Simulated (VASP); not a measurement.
A convergence study with VASP on CsPbI₃ (space group no. 221 when undisturbed): a few settings are varied, all else stays as given below, so the limit is that of these other settings. One atom is moved off its site, so that forces are finite.

```
CsPbI3
1.0
    6.25855     0.00000     0.00000
    0.00000     6.25855     0.00000
    0.00000     0.00000     6.25855
Cs Pb I
1 1 3
Direct
  0.00000   0.00000   0.00799
  0.50000   0.50000   0.50000
  0.50000   0.00000   0.50000
  0.00000   0.50000   0.50000
  0.50000   0.50000   0.00000
```

Computed with PBE GGA, VASP's PBE PAW potentials (set 64) (plane waves; VASP 6.6.1). The last row used: 300 eV cut-off, 4×4×4 Γ-centred mesh, Fermi-Dirac smearing of 0.010 eV, potentials Cs_sv Pb_d I.

Unless said otherwise, spin-orbit coupling is left out, though it shifts the bands of the heavy elements here. Gaps are read on the run's mesh, which can miss a band edge.

| setting | E (eV/atom) | pressure (GPa) | largest force (eV/Å) | gap on the mesh (eV) | irreducible k-points |
|---|---|---|---|---|---|
| EDIFF = 1E-01 | -2.7911 | 1.61 | 0.002 | 1.234 | 18 |
| EDIFF = 1E-02 | -2.7924 | 1.05 | 0.003 | 1.290 | 18 |
| EDIFF = 1E-03 | -2.7923 | 1.18 | 0.003 | 1.267 | 18 |
| EDIFF = 1E-04 | -2.7923 | 1.13 | 0.003 | 1.277 | 18 |
| EDIFF = 1E-05 | -2.7923 | 1.13 | 0.003 | 1.277 | 18 |
| EDIFF = 1E-06 | -2.7923 | 1.13 | 0.003 | 1.276 | 18 |
| EDIFF = 1E-07 | -2.7923 | 1.14 | 0.004 | 1.276 | 18 |
| EDIFF = 1E-08 | -2.7923 | 1.13 | 0.003 | 1.276 | 18 |
| EDIFF = 1E-10 | -2.7923 | 1.13 | 0.003 | 1.276 | 18 |
| EDIFF = 1E-12 | -2.7923 | 1.13 | 0.003 | 1.276 | 18 |

At EDIFF = 1E-03 the energy has settled to the digits shown, while the pressure and the gap still move. Both are steady from 1E-04 on. At looser thresholds they depend on where the self-consistency cycle happened to stop.

Left out are rungs that failed or repeat a setting and relaxations that didn't move; long series are thinned to 24 rows.

The structure is a typed CsPbI3 crystal (space group no. 221). The cell was not relaxed at this level, it is distorted from the ideal structure.
